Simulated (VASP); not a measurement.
Method: HSE06 screened hybrid, VASP's PBE PAW potentials (set 64) (plane waves; VASP 6.6.1).

The input files of a VASP run:

INCAR:
```
! general
SYSTEM    =  NaSi64
PREC      =  Normal
ENCUT     =  400   ! plane-wave cut-off (eV)
LREAL     =  Auto
LASPH     =  .TRUE.
ISYM      =  0
NELECT    =  262.0

! electronic loop
EDIFF     =  1E-5
NELM      =  50   ! most electronic steps
NELMIN    =  4
ALGO      =  Normal   ! blocked Davidson

! smearing
ISMEAR    =  0   ! Gaussian
SIGMA     =  0.05   ! width (eV)

! functional
GGA       =  PE   ! PBE
LHFCALC   =  .TRUE.
AEXX      =  0.25
HFSCREEN  =  0.2   ! 1/Angstrom
PRECFOCK  =  Fast

! ions
ISIF      =  0

! output
LWAVE     =  .FALSE.
LCHARG    =  .FALSE.
```

### KPOINTS
```
Automatic
0
Gamma
  1 1 1
0 0 0
```

### POSCAR
```
NaSi64
1
   10.9370747004     0.0000000000     0.0000000000
    0.0000000000    10.9370747004     0.0000000000
    0.0000000000     0.0000000000    10.9370747004
Si Na
64 1
Direct
  0.4993645140   0.9989051422   0.9989543886
  0.6300391934   0.1200421720   0.1200962685
  0.7514445975   0.2506256081   0.9990538200
  0.8749794953   0.3749976516   0.1251098897
  0.7511961159   0.9987834964   0.2506731547
  0.8749525595   0.1247847301   0.3749979414
  0.9996312344   0.9998197158   0.9997230391
  0.1244893490   0.1248162734   0.1245758238
  0.2491132058   0.2490874697   0.9989970948
  0.3747642607   0.3747715559   0.1209446030
  0.5006614848   0.5005726636   0.9993416769
  0.6250896277   0.6250539605   0.1248701828
  0.7499984069   0.7499923859   0.9999938881
  0.8748359556   0.8749578864   0.1248064948
  0.2485299480   0.9985741592   0.2487909386
  0.3746085669   0.1197488978   0.3749539597
  0.5071172892   0.2424844084   0.2434301840
  0.6296557469   0.3752009388   0.3757651072
  0.7508483635   0.5007558240   0.2492999081
  0.8749327280   0.6249265308   0.3750179056
  0.5007790589   0.9985988249   0.5008598360
  0.6250090163   0.1248406891   0.6250615629
  0.7512789200   0.2490596456   0.5011259317
  0.8750381665   0.3749496751   0.6255368404
  0.7498714547   0.9999957929   0.7499521169
  0.8747612135   0.1247576530   0.8749044903
  0.9986071134   0.4993592019   0.9990177619
  0.1197752672   0.6301473537   0.1199457435
  0.2506659343   0.7511398509   0.9987694478
  0.3749569180   0.8749582318   0.1247576518
  0.9989442884   0.2490791299   0.2492996254
  0.1204499568   0.3746025832   0.3754805935
  0.2424767901   0.5073397080   0.2431930687
  0.3750329840   0.6300661007   0.3752842248
  0.5009907231   0.7511946063   0.2490652701
  0.6254013920   0.8748743540   0.3750434940
  0.9987427016   0.9989498592   0.4994169744
  0.1198870866   0.1198552682   0.6303078941
  0.2432598890   0.2425196007   0.5078383343
  0.3752627895   0.3753708255   0.6305142079
  0.5074800110   0.5078698551   0.5080702645
  0.6305928459   0.6306913703   0.6306869165
  0.7516534107   0.7513697437   0.4994140473
  0.8751022476   0.8752222946   0.6252939429
  0.2506013623   0.9987282129   0.7514671888
  0.3749685943   0.1247547051   0.8751172651
  0.5010845419   0.2490941303   0.7515092167
  0.6253536157   0.3749294248   0.8755077779
  0.7513160298   0.4993547797   0.7516294032
  0.8750836220   0.6252733414   0.8751070842
  0.9984544308   0.7510719308   0.2506824537
  0.1243617891   0.8748937469   0.3750063183
  0.9989131279   0.5006897730   0.5010192434
  0.1247314480   0.6252529115   0.6251945194
  0.2489533394   0.7513856301   0.5010828462
  0.3749839152   0.8749317152   0.6255774350
  0.9987726639   0.2505971946   0.7514989066
  0.1246468524   0.3749846728   0.8752803994
  0.2487795476   0.5010727237   0.7514584924
  0.3749877922   0.6250255800   0.8752361428
  0.4993940053   0.7513605516   0.7517835430
  0.6252659191   0.8751948915   0.8752306542
  0.9999156765   0.7501245420   0.7500614483
  0.1247678872   0.8748977762   0.8750341931
  0.3752520169   0.3754350770   0.3758129575
```

POTCAR, in this order: Si Na_pv (PBE.64 set). Program: vasp_gam. Read from the step before: WAVECAR.

The cell is charged, with a uniform compensating background. The supercell is sampled at Γ alone, which is coarse: total energies, pressure and levels can be off, energies of defects by several tenths of an eV.

Problem. Estimate the energy per atom (σ→0), largest force.

Solution. 
- energy per atom (σ→0): -6.198 eV/atom
- largest force: 0.071 eV/Å

OSZICAR:
```
...
DAV:   4    -0.402873273265E+03    0.60120E-02   -0.20626E-03   340   0.100E-01    0.436E+00
DAV:   5    -0.402871138731E+03    0.21345E-02   -0.60678E-04   348   0.537E-02    0.249E+00
DAV:   6    -0.402870428163E+03    0.71057E-03   -0.19549E-04   348   0.297E-02    0.142E+00
DAV:   7    -0.402870182012E+03    0.24615E-03   -0.75947E-05   360   0.182E-02    0.805E-01
DAV:   8    -0.402870107784E+03    0.74228E-04   -0.25251E-05   220   0.107E-02    0.462E-01
DAV:   9    -0.402870087466E+03    0.20318E-04   -0.11000E-05   188   0.749E-03    0.263E-01
DAV:  10    -0.402870082979E+03    0.44872E-05   -0.48782E-06   172   0.553E-03
   1 F= -.40287008E+03 E0= -.40287008E+03  d E =-.349858E-16
```

The cell is a supercell with a defect, built from Si (diamond): Na_i, charge +1. The cell's shape comes from a PBE relaxation. The run is not spin-polarised, so no state with unpaired spins was tried.
